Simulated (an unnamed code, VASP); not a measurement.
# YBiS3: VASP beside the unnamed code, part 2 of 2

Wanted: the spread between two codes on one cell, functional and k mesh. The cell is generated by rule, not measured, and may not be a known phase. The cell is taken from a series of runs on this material, whose earlier steps may have relaxed, scaled, displaced or heated it; both programs get it as it stands.

VASP 6.6.1 and the unnamed code.

So far: Set-up; the unnamed code: relaxation of cell and atoms, PBEsol, pair 1.

**3. VASP: relaxation of cell and atoms, PBEsol, pair 1**

Level of this step: PBEsol; plane waves and PAW (Bi_d, Y_sv, S); invented cell (VASP).

The same cell, functional, mesh and smearing now go to VASP, with its own data sets.

Lines of VASP's logs that name or quote its potential files are left out.

Input file INCAR:

```
SYSTEM = YBiS3
PREC = Accurate
ENCUT = 500
EDIFF = 1E-07
NELM = 120
ISMEAR = 1
SIGMA = 0.2
LREAL = .FALSE.
ALGO = Normal
GGA = PS
NBANDS = 54
LASPH = .TRUE.
LORBIT = 11
LWAVE = .FALSE.
LCHARG = .FALSE.
ISIF = 3
IBRION = 2
NSW = 80
EDIFFG = -0.005
GGA_COMPAT = .FALSE.
NELMIN = 4
KPAR = 2
```

Input file POSCAR:

```
YBiS3
1.0
    6.9540970000      0.0000000000      0.0000000000
    0.0000000000      6.9540970000      0.0000000000
    0.0000000000      0.0000000000      5.1212330000
Bi Y S
2 2 6
Direct
    0.5000000000      0.0000000000      0.0000000000
    0.0000000000      0.5000000000      0.0000000000
    0.0000000000      0.0000000000      0.5000000000
    0.5000000000      0.5000000000      0.5000000000
    0.3500463108      0.8500463108      0.5000000000
    0.6499536892      0.1499536892      0.5000000000
    0.1499536892      0.3500463108      0.5000000000
    0.8500463108      0.6499536892      0.5000000000
    0.0000000000      0.0000000000      0.0000000000
    0.5000000000      0.5000000000      0.0000000000
```

Input file KPOINTS:

```
Automatic mesh
0
Gamma
6 6 8
0 0 0
```

Potentials, in the order of the species: Bi_d, Y_sv and S (PBE family, release 64).

On the command line:

```sh
$ mpirun -np 2 vasp_std
```

Numbers of over 12 decimals in the logs are rounded to 6 here.

The program printed:

```text
[banner, memory and clock lines left out]
running    2 mpi-ranks, on    1 nodes
 distrk:  each k-point on    1 cores,    2 groups
 distr:  one band on    1 cores,    1 groups

 POSCAR found type information on POSCAR BiY S
 POSCAR found :  3 types and      10 ions
|                                                                             |
|               ----> ADVICE to this user running VASP <----                  |
|                                                                             |
|     You enforced a specific xc type in the INCAR file but a different       |
|     [... a line on the potential file left out ...]
|     I HOPE YOU KNOW WHAT YOU ARE DOING!                                     |
|                                                                             |

 LDA part: xc-table for (Slater+PW92), standard interpolation
 POSCAR, INCAR and KPOINTS ok, starting setup
 FFT: planning ... GRIDC
 FFT: planning ... GRID_SOFT
 FFT: planning ... GRID
 WAVECAR not read
 entering main loop
       N       E                     dE             d eps       ncg     rms          rms(c)
DAV:   1     0.792276781973E+03    0.79228E+03   -0.40417E+04  5400   0.157E+03
DAV:   2     0.489801494622E+02   -0.74330E+03   -0.71881E+03  5834   0.410E+02
DAV:   3    -0.556581290824E+02   -0.10464E+03   -0.10106E+03  7550   0.149E+02
DAV:   4    -0.631834489986E+02   -0.75253E+01   -0.74808E+01  8184   0.389E+01
DAV:   5    -0.635544779222E+02   -0.37103E+00   -0.37061E+00  8558   0.693E+00    0.567E+01
DAV:   6    -0.575414692738E+02    0.60130E+01   -0.13821E+01  6922   0.167E+01    0.389E+01
DAV:   7    -0.577073269275E+02   -0.16586E+00   -0.47470E+00  7326   0.673E+00    0.858E+00
DAV:   8    -0.576553407329E+02    0.51986E-01   -0.34151E+00  6322   0.671E+00    0.265E+00
DAV:   9    -0.574503328059E+02    0.20501E+00   -0.51471E-01  6190   0.290E+00    0.106E+00
DAV:  10    -0.574546870150E+02   -0.43542E-02   -0.17564E-01  6998   0.124E+00    0.692E-01
DAV:  11    -0.574505514052E+02    0.41356E-02   -0.17760E-02  6690   0.494E-01    0.518E-01
DAV:  12    -0.574500607362E+02    0.49067E-03   -0.19100E-03  8072   0.167E-01    0.376E-01
DAV:  13    -0.574490890850E+02    0.97165E-03   -0.94992E-03  6804   0.388E-01    0.171E-01
DAV:  14    -0.574488898269E+02    0.19926E-03   -0.15062E-03  6312   0.167E-01    0.131E-01
DAV:  15    -0.574488903596E+02   -0.53267E-06   -0.12085E-04  6512   0.447E-02    0.555E-02
DAV:  16    -0.574488894650E+02    0.89461E-06   -0.14842E-05  7400   0.147E-02    0.938E-03
DAV:  17    -0.574488898497E+02   -0.38477E-06   -0.25317E-06  6804   0.103E-02    0.168E-02
DAV:  18    -0.574488893245E+02    0.52523E-06   -0.12358E-06  5598   0.463E-03    0.448E-03
DAV:  19    -0.574488893531E+02   -0.28600E-07   -0.84300E-07  5738   0.369E-03
   1 F= -.57448889E+02 E0= -.57449193E+02  d E =-.574489E+02
 curvature:   0.00 expect dE= 0.000E+00 dE for cont linesearch  0.000E+00
 trial: gam= 0.00000 g(F)=  0.447E-05 g(S)=  0.108E-03 ort = 0.000E+00 (trialstep = 0.100E+01)
 search vector abs. value=  0.112E-03
 bond charge predicted
       N       E                     dE             d eps       ncg     rms          rms(c)
DAV:   1    -0.574497604993E+02   -0.87117E-03   -0.24796E-02  6516   0.103E+00    0.248E-01
DAV:   2    -0.574491062542E+02    0.65425E-03   -0.20178E-03  6982   0.261E-01    0.916E-02
DAV:   3    -0.574489103113E+02    0.19594E-03   -0.48667E-04  7016   0.145E-01    0.551E-02
DAV:   4    -0.574489098966E+02    0.41473E-06   -0.13148E-04  8394   0.411E-02    0.549E-02
DAV:   5    -0.574489171925E+02   -0.72959E-05   -0.67251E-06  7122   0.108E-02    0.258E-02
DAV:   6    -0.574489224629E+02   -0.52703E-05   -0.76386E-06  8954   0.766E-03    0.760E-03
DAV:   7    -0.574489230287E+02   -0.56581E-06   -0.69556E-07  6804   0.285E-03    0.443E-03
DAV:   8    -0.574489236424E+02   -0.61371E-06   -0.53943E-07  6294   0.314E-03    0.103E-03
DAV:   9    -0.574489237358E+02   -0.93448E-07   -0.54235E-08  3196   0.121E-03
   2 F= -.57448924E+02 E0= -.57449221E+02  d E =-.343827E-04
 trial-energy change:   -0.000034  1 .order   -0.000035   -0.000112    0.000042
 step:   0.7218(harm=  0.7275)  dis= 0.00012  next Energy=   -57.448930 (dE=-0.402E-04)
 bond charge predicted
       N       E                     dE             d eps       ncg     rms          rms(c)
DAV:   1    -0.574489958274E+02   -0.72185E-04   -0.19208E-03  6528   0.286E-01    0.688E-02
DAV:   2    -0.574489475939E+02    0.48234E-04   -0.15682E-04  6948   0.727E-02    0.256E-02
DAV:   3    -0.574489322969E+02    0.15297E-04   -0.37857E-05  7010   0.404E-02    0.155E-02
DAV:   4    -0.574489314249E+02    0.87204E-06   -0.10246E-05  8400   0.115E-02    0.154E-02
DAV:   5    -0.574489310808E+02    0.34411E-06   -0.51164E-07  5852   0.304E-03    0.727E-03
DAV:   6    -0.574489302360E+02    0.84480E-06   -0.59296E-07  6850   0.229E-03    0.223E-03
DAV:   7    -0.574489300876E+02    0.14841E-06   -0.60278E-08  3072   0.111E-03    0.149E-03
DAV:   8    -0.574489299303E+02    0.15723E-06   -0.67133E-08  3032   0.142E-03    0.304E-04
DAV:   9    -0.574489299205E+02    0.98607E-08   -0.31352E-08  2970   0.962E-04
   3 F= -.57448930E+02 E0= -.57449229E+02  d E =-.405674E-04
 curvature:  -0.36 expect dE=-0.374E-05 dE for cont linesearch -0.510E-09
 trial: gam= 0.08805 g(F)=  0.118E-05 g(S)=  0.910E-05 ort = 0.397E-06 (trialstep = 0.944E+00)
 search vector abs. value=  0.112E-04
 reached required accuracy - stopping structural energy minimisation
```

From OUTCAR (step 3):

```text
ion  position               nearest neighbor table
   1  0.500  0.000  0.000-   5 2.95   6 2.95   5 2.95   6 2.95
   2  0.000  0.500  0.000-   7 2.95   8 2.95   7 2.95   8 2.95
   3  0.000  0.000  0.500-   9 2.56   9 2.56   7 2.65   8 2.65   5 2.65   6 2.65
   4  0.500  0.500  0.500-  10 2.56  10 2.56   7 2.65   8 2.65   5 2.65   6 2.65
   5  0.350  0.850  0.500-   3 2.65   4 2.65   1 2.95   1 2.95
   6  0.650  0.150  0.500-   3 2.65   4 2.65   1 2.95   1 2.95
   7  0.150  0.350  0.500-   3 2.65   4 2.65   2 2.95   2 2.95
   8  0.850  0.650  0.500-   3 2.65   4 2.65   2 2.95   2 2.95
   9  0.000  0.000  0.000-   3 2.56   3 2.56
  10  0.500  0.500  0.000-   4 2.56   4 2.56

  LATTYP: Found a simple tetragonal cell.
 ALAT       =     6.9540970000
 C/A-ratio  =     0.7364339324

 Subroutine GETGRP returns: Found 16 space group operations
 (whereof  8 operations were pure point group operations)

The static configuration has the point symmetry C_4h.
 The point group associated with its full space group is D_4h.

 Found     50 irreducible k-points:

   k-points           NKPTS =     50   k-points in BZ     NKDIM =     50   number of bands    NBANDS=     54

   dimension x,y,z NGX =    54 NGY =   54 NGZ =   40
   dimension x,y,z NGXF=   108 NGYF=  108 NGZF=   80

   ENCUT  =  500.0 eV  36.75 Ry    6.06 a.u.  12.68 12.68  9.34*2*pi/ulx,y,z

   NELECT =      88.0000    total number of electrons

 k-points in reciprocal lattice and weights: Automatic mesh
   0.00000000  0.00000000  0.00000000       0.003
   0.16666667  0.00000000  0.00000000       0.014
   0.33333333  0.00000000  0.00000000       0.014
   0.50000000  0.00000000  0.00000000       0.007
   0.16666667  0.16666667  0.00000000       0.014
   0.33333333  0.16666667  0.00000000       0.028
   0.50000000  0.16666667  0.00000000       0.014
   0.33333333  0.33333333  0.00000000       0.014
   0.50000000  0.33333333  0.00000000       0.014
[...]
0.50000000  0.33333333  0.50000000       0.014
   0.50000000  0.50000000  0.50000000       0.003

 average (electrostatic) potential at core
       1-107.1267       2-107.1267       3 -34.7691       4 -34.7691       5 -86.2629
       6 -86.2629       7 -86.2629       8 -86.2629       9 -86.4252      10 -86.4252

 E-fermi :   4.3389

 k-point     1 :       0.0000    0.0000    0.0000
  band No.  band energies     occupation
    ...
     40       3.1741      2.00000
     41       3.1741      2.00000
     42       3.2294      2.00000
     43       4.3127      1.21889
     44       4.3127      1.21889
     45       6.0536     -0.00000
     46       6.0536     -0.00000
     47       6.3771     -0.00000
     48       6.3771     -0.00000
     49       6.4615     -0.00000
    ...

 k-point     2 :       0.1667    0.0000    0.0000
  band No.  band energies     occupation
    ...
     40       3.1310      2.00000
     41       3.2241      2.00000
     42       3.3479      2.00000
     43       4.0346      2.05341
     44       4.1808      1.97494
     45       5.6940     -0.00000
     46       5.8667     -0.00000
     47       6.1770     -0.00000
     48       6.2329     -0.00000
     49       6.2843     -0.00000
    ...

 k-point     3 :       0.3333    0.0000    0.0000
  band No.  band energies     occupation
    ...
     40       3.0953      2.00000
     41       3.2147      2.00000
     42       3.3022      2.00000
     43       3.7752      2.00050
     44       3.9103      2.00982
     45       4.9940     -0.00004
     46       5.3122     -0.00000
     47       5.9990     -0.00000
     48       6.0627     -0.00000
     49       6.2232     -0.00000
    ...

  Total       -0.0097975     -0.0097975      0.0411664      0.0000000      0.0000000      0.0000000
  in kB       -0.0634380     -0.0634380      0.2665503      0.0000000      0.0000000      0.0000000
  external PRESSURE =       0.0465581 kB  Pullay stress =       0.0000000 kB

  energy-cutoff  :      500.00
  volume of cell :      247.44
      direct lattice vectors                 reciprocal lattice vectors
     6.951724984  0.000000000  0.000000000     0.143849189  0.000000000  0.000000000
     0.000000000  6.951724984  0.000000000     0.000000000  0.143849189  0.000000000
     0.000000000 -0.000000000  5.120230911     0.000000000 -0.000000000  0.195303692

 POSITION                                       TOTAL-FORCE (eV/Angst)
 -----------------------------------------------------------------------------------
      3.47586      6.95172      0.00000        -0.000000      0.000000     -0.000000
      0.00000      3.47586      0.00000        -0.000000      0.000000     -0.000000
      0.00000      6.95172      2.56012        -0.000000      0.000000     -0.000000
      3.47586      3.47586      2.56012        -0.000000      0.000000     -0.000000
      2.43331      5.90917      2.56012        -0.001749     -0.001749     -0.000000
      4.51842      1.04256      2.56012         0.001749      0.001749      0.000000
      1.04256      2.43331      2.56012         0.001749     -0.001749     -0.000000
      5.90917      4.51842      2.56012        -0.001749      0.001749      0.000000
      0.00000      6.95172      0.00000        -0.000000      0.000000     -0.000000
      3.47586      3.47586      0.00000        -0.000000      0.000000     -0.000000
 -----------------------------------------------------------------------------------
    total drift:                                0.000000     -0.000000     -0.000000

  FREE ENERGIE OF THE ION-ELECTRON SYSTEM (eV)
  ---------------------------------------------------
  free  energy   TOTEN  =       -57.4489299205 eV

  energy  without entropy=      -57.4498274855  energy(sigma->0) =      -57.44922911

 reached required accuracy - stopping structural energy minimisation

 total charge
# of ion       s       p       d       f       tot
--------------------------------------------------
    1        1.614   0.888   9.942   0.000  12.444
    2        1.614   0.888   9.942   0.000  12.444
    3        2.208   6.526   1.069   0.098   9.900
    4        2.208   6.526   1.069   0.098   9.900
    5        1.342   2.365   0.000   0.000   3.707
    6        1.342   2.365   0.000   0.000   3.707
    7        1.342   2.365   0.000   0.000   3.707
    8        1.342   2.365   0.000   0.000   3.707
    9        1.345   2.367   0.000   0.000   3.711
   10        1.345   2.367   0.000   0.000   3.711
--------------------------------------------------
tot         15.699  29.020  22.022   0.196  66.937

[... 3 further parts left out ...]
```

**4. Side by side**

Known differences besides the potentials themselves: the cutoff is 420 eV in the unnamed code and 500 eV in VASP; the unnamed code makes its cores anew for this functional, VASP keeps those of its PBE data sets; the unnamed code adds a Pulay correction to the stress that steers its cell, VASP none. Total energies have different zeros and are not compared.

Both answers:

```tsv
quantity	unnamed code	VASP	difference
volume (Å³)	247.66	247.44	+0.09 %
edge a after relaxation, in the typed setting (Å)	6.954	6.952	+0.03 %
edge c after relaxation, in the typed setting (Å)	5.121	5.120	+0.02 %
```

**5. VASP: relaxation of cell and atoms, PBEsol, pair 2**

The relaxed volume is the usual yardstick between codes: in a stiff, nearly cubic crystal its relative difference is about their pressure difference at one cell divided by the bulk modulus.

INCAR is that of step 3.

Input file POSCAR:

```
YBiS3
1.0
   -3.5080730000      3.5080730000      5.0682430000
    3.5080730000     -3.5080730000      5.0682430000
    3.5080730000      3.5080730000     -5.0682430000
Bi Y S
2 2 6
Direct
    0.7500000000      0.2500000000      0.5000000000
    0.2500000000      0.7500000000      0.5000000000
    0.0000000000      0.0000000000      0.0000000000
    0.5000000000      0.5000000000      0.0000000000
    0.8492423048      0.3492423048      0.1984846096
    0.1507576952      0.6507576952      0.8015153904
    0.7500000000      0.7500000000      0.0000000000
    0.2500000000      0.2500000000      0.0000000000
    0.3492423048      0.1507576952      0.5000000000
    0.6507576952      0.8492423048      0.5000000000
```

Input file KPOINTS:

```
Automatic mesh
0
Gamma
8 8 8
0 0 0
```

On the command line:

```sh
$ mpirun -np 2 vasp_std
```

The program printed:

```text
[banner, memory and clock lines left out]
running    2 mpi-ranks, on    1 nodes
[...]
[... a notice as in an earlier step ...]

 LDA part: xc-table for (Slater+PW92), standard interpolation
 POSCAR, INCAR and KPOINTS ok, starting setup
[...]
entering main loop
       N       E                     dE             d eps       ncg     rms          rms(c)
DAV:   1     0.790769418880E+03    0.79077E+03   -0.40737E+04  6372   0.158E+03
DAV:   2     0.484721078306E+02   -0.74230E+03   -0.71834E+03  6902   0.402E+02
DAV:   3    -0.560568791118E+02   -0.10453E+03   -0.10075E+03  8892   0.149E+02
DAV:   4    -0.632727312791E+02   -0.72159E+01   -0.71722E+01  9776   0.383E+01
[...]
DAV:  15    -0.575901968844E+02   -0.20296E-05   -0.18674E-05  7862   0.166E-02    0.164E-02
DAV:  16    -0.575901971563E+02   -0.27190E-06   -0.44619E-06  8010   0.748E-03    0.809E-03
DAV:  17    -0.575901971514E+02    0.49076E-08   -0.79224E-07  6404   0.316E-03
   1 F= -.57590197E+02 E0= -.57590808E+02  d E =-.575902E+02
[... from here on, the cycles between the ionic steps are left out ...]
   2 F= -.57590237E+02 E0= -.57590832E+02  d E =-.400994E-04
   3 F= -.57590243E+02 E0= -.57590841E+02  d E =-.455959E-04
   4 F= -.57590243E+02 E0= -.57590842E+02  d E =-.456297E-04
[...]
reached required accuracy - stopping structural energy minimisation
```

Parts of OUTCAR (step 5):

```text
  Total       -0.0152817     -0.0152817      0.0495039      0.0000000      0.0000000      0.0000000
  in kB       -0.0982261     -0.0982261      0.3181960      0.0000000      0.0000000      0.0000000
  external PRESSURE =       0.0405812 kB  Pullay stress =       0.0000000 kB

 POSITION                                       TOTAL-FORCE (eV/Angst)
 -----------------------------------------------------------------------------------
      0.00000      3.50686      2.53355        -0.000000      0.000000     -0.000000
      3.50686      0.00000      2.53355        -0.000000      0.000000     -0.000000
      0.00000      0.00000     -0.00000         0.000000     -0.000000     -0.000000
      0.00000      0.00000      5.06709        -0.000000     -0.000000     -0.000000
     -1.05748      2.44938      5.06709        -0.001848     -0.001848     -0.000000
      4.56434      1.05748      0.00000         0.001848      0.001848      0.000000
      0.00000      0.00000      7.60064         0.000000      0.000000     -0.000000
      0.00000      0.00000      2.53355        -0.000000      0.000000     -0.000000
      1.05748      2.44938      0.00000         0.001848     -0.001848     -0.000000
      2.44938      1.05748      5.06709        -0.001848      0.001848     -0.000000
 -----------------------------------------------------------------------------------
    total drift:                               -0.000000      0.000000     -0.000000

  FREE ENERGIE OF THE ION-ELECTRON SYSTEM (eV)
  ---------------------------------------------------
  free  energy   TOTEN  =       -57.5902427811 eV

  energy  without entropy=      -57.5920402082  energy(sigma->0) =      -57.59084192

[... 1 part as in an earlier step ...]

[... 3 further parts left out ...]
[key lines of the parts left out:]
E-fermi :   4.2029
```

**6. The unnamed code: relaxation of cell and atoms, PBEsol, pair 2**

The same cell, functional, mesh and smearing now go to the unnamed code, which takes its cutoff from its data sets.

The cell is taken from a series of runs on this material, whose earlier steps may have relaxed, scaled, displaced or heated it; both programs get it as it stands.

Input file input.yaml:

```yaml
crystal:
  lattice:
    - [-3.5080730157, 3.5080730157, 5.0682431355]
    - [3.5080730157, -3.5080730157, 5.0682431355]
    - [3.5080730157, 3.5080730157, -5.0682431355]
  atoms:
    - { symbol: Bi, position: [0.75, 0.25, 0.5] }
    - { symbol: Bi, position: [0.25, 0.75, 0.5] }
    - { symbol: "Y", position: [0.0, 0.0, 0.0] }
    - { symbol: "Y", position: [0.5, 0.5, 0.0] }
    - { symbol: S, position: [0.8492422998, 0.3492422998, 0.1984845997] }
    - { symbol: S, position: [0.1507577002, 0.6507577002, 0.8015154003] }
    - { symbol: S, position: [0.75, 0.75, 0.0] }
    - { symbol: S, position: [0.25, 0.25, 0.0] }
    - { symbol: S, position: [0.3492422998, 0.1507577002, 0.5] }
    - { symbol: S, position: [0.6507577002, 0.8492422998, 0.5] }
kpoints:
  mp_grid: { grid: [8, 8, 8] }
hamiltonian:
  xc: pbesol
  pseudopotentials: { kind: paw, paw: { folder: soft_1 }, xc_functional: pbe }
scf:
  occupations: { method: methfessel_paxton, width: 0.2 }
output:
  forces: true
  stress: true
  eigenvalues: true
relax:
  adjacent_minimum: "off"
  f_tol: 0.001
  max_steps: 60
  cell: { stress_tol: 0.01 }
```

On the command line:

```sh
$ dft run input.yaml --threads 8 --pin off --max-ram 16384MiB --backend cpu --events-out ev --progress --plain --runs-dir out
```

The program printed:

```text
[...]
Crystal: 10 atoms, lattice volume = 249.491 Å³
Basis set: ecut = 420 eV, 4877 PW (Γ), exchange–correlation on 96×96×96 points (8 copies of the dense FFT grid, shifted against one another)
Bands: 54, of which v1, the nominal top of the filled ones, is band 44 counted from 1 (43 counted from 0)
Symmetry: 16 space group operations
[...]
k-points: 59 of 512
[...]
- { symbol: Bi, position: [0.250000, 0.75, 0.500000] }
    - { symbol: Y, position: [0.0, 0.0, 0.0] }
    - { symbol: Y, position: [0.5, 0.5, 0.0] }
    - { symbol: S, position: [0.849242, 0.349242299825, 0.198485] }
    - { symbol: S, position: [0.150758, 0.650758, 0.80151540035] }
    - { symbol: S, position: [0.75, 0.75, 0.0] }
    - { symbol: S, position: [0.25, 0.25, 0.0] }
    - { symbol: S, position: [0.349242, 0.150758, 0.500000] }
    - { symbol: S, position: [0.650757700175, 0.849242, 0.500000] }
[key lines of the parts left out:]
SCF converged after 7 iterations
Free energy (F): -37397.624184 eV
Fermi energy:    7.424345 eV
P = ⅓ Tr σ = -0.0056 GPa (-0.056 kbar)
```

The job ended after 5 s (8 threads of AMD EPYC 9B45 (Zen 5), shared host; peak memory 1.3 GiB).

**7. Comparison**

Both answers:

```tsv
quantity	unnamed code	VASP	difference
volume (Å³)	249.49	249.26	+0.09 %
edge a after relaxation, in the typed setting (Å)	7.092	7.090	+0.03 %
```

**8. Summary of results**

| Item | Value |
| --- | --- |
| difference in volume (relaxation of cell and atoms, PBEsol, pair 1) | 0.088 % |
| difference in volume (relaxation of cell and atoms, PBEsol, pair 2) | 0.092 % |

What this shows: The difference in volume is 0.092 % (relaxation of cell and atoms, PBEsol, pair 2), within the 1.2 % picked in this series as the mark of a large difference, as far as the stopping tolerances let one tell. How closely two codes agree says nothing of how well the functional describes the real material.

[Lines on the potential files, build, host, timing and source positions are cut from VASP's logs without a mark.]

[Logs are printed without paths, hosts, clocks, repeated set-up lines and the standing remarks that a program may print on its own settings, such as how far it seeks lower states.]

[Hosts, paths, dates, database ids (printed as entryN), source tags and the programs' standing remarks are cut or masked in the printed files.]

[VASP runs that did not converge can be left out without a line of their own.]
